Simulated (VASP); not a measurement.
Method: PBEsol GGA, VASP's PBE PAW potentials (set 64) (plane waves; VASP).

Input for VASP

File POSCAR:
```
AlN
1
    1.4852177551    -2.5724725849     0.0000000000
    1.4852177551     2.5724725849    -0.0000000000
    0.0000000000    -0.0000000000     4.6464712693
Al N
2 2
Direct
  0.6666670000   0.3333330000   0.4964274682
  0.3333330000   0.6666670000   0.9964274682
  0.6666670000   0.3333330000   0.8855725318
  0.3333330000   0.6666670000   0.3855725318
```

**INCAR**
```
ALGO  =  Normal
EDIFF  =  1E-6
EDIFFG  =  -0.02
ENCUT  =  620
GGA  =  PS
IBRION  =  2
ISIF  =  3
ISMEAR  =  0
LASPH  =  .True.
LCHARG  =  .False.
LREAL  =  .False.
LWAVE  =  .False.
NELM  =  100
NSW  =  40
PREC  =  Accurate
PSTRESS  =  450
SIGMA  =  0.05
SYSTEM  =  AlN
```

### KPOINTS
```
Regular mesh
0
G
  9 9 5
```

POTCAR, in this order: Al N (PBE.64 set). Program: vasp_std.

Problem. Predict the energy per atom (σ→0) and band gap (on the k-mesh).

Solution. 
```
Property                           Value
------------------------  --------------
energy per atom (σ→0)     -7.632 eV/atom
band gap (on the k-mesh)         4.87 eV
```

**OSZICAR**
```
...
DAV:   6    -0.306461040106E+02    0.50819E+01   -0.15331E+01  1040   0.334E+01    0.476E+00
DAV:   7    -0.305661432357E+02    0.79961E-01   -0.81474E-01  1008   0.799E+00    0.309E+00
DAV:   8    -0.305332002934E+02    0.32943E-01   -0.73529E-02  1012   0.289E+00    0.395E-01
DAV:   9    -0.305291093833E+02    0.40909E-02   -0.15957E-02  1100   0.100E+00    0.234E-01
DAV:  10    -0.305293588238E+02   -0.24944E-03   -0.97618E-04   964   0.278E-01    0.152E-01
DAV:  11    -0.305292816752E+02    0.77149E-04   -0.20098E-04  1016   0.127E-01    0.214E-02
DAV:  12    -0.305292817591E+02   -0.83935E-07   -0.32351E-06  1024   0.200E-02
   1 F= -.20556965E+02 E0= -.20556965E+02  d E =-.205570E+02
```

The compound is AlN in the wurtzite structure. It was relaxed first under an external pressure of 45 GPa, where wurtzite is only metastable against rock salt. With PSTRESS set, F and E0 in the last line of the OSZICAR are enthalpies, which include the pressure–volume term; the energy per atom leaves it out.
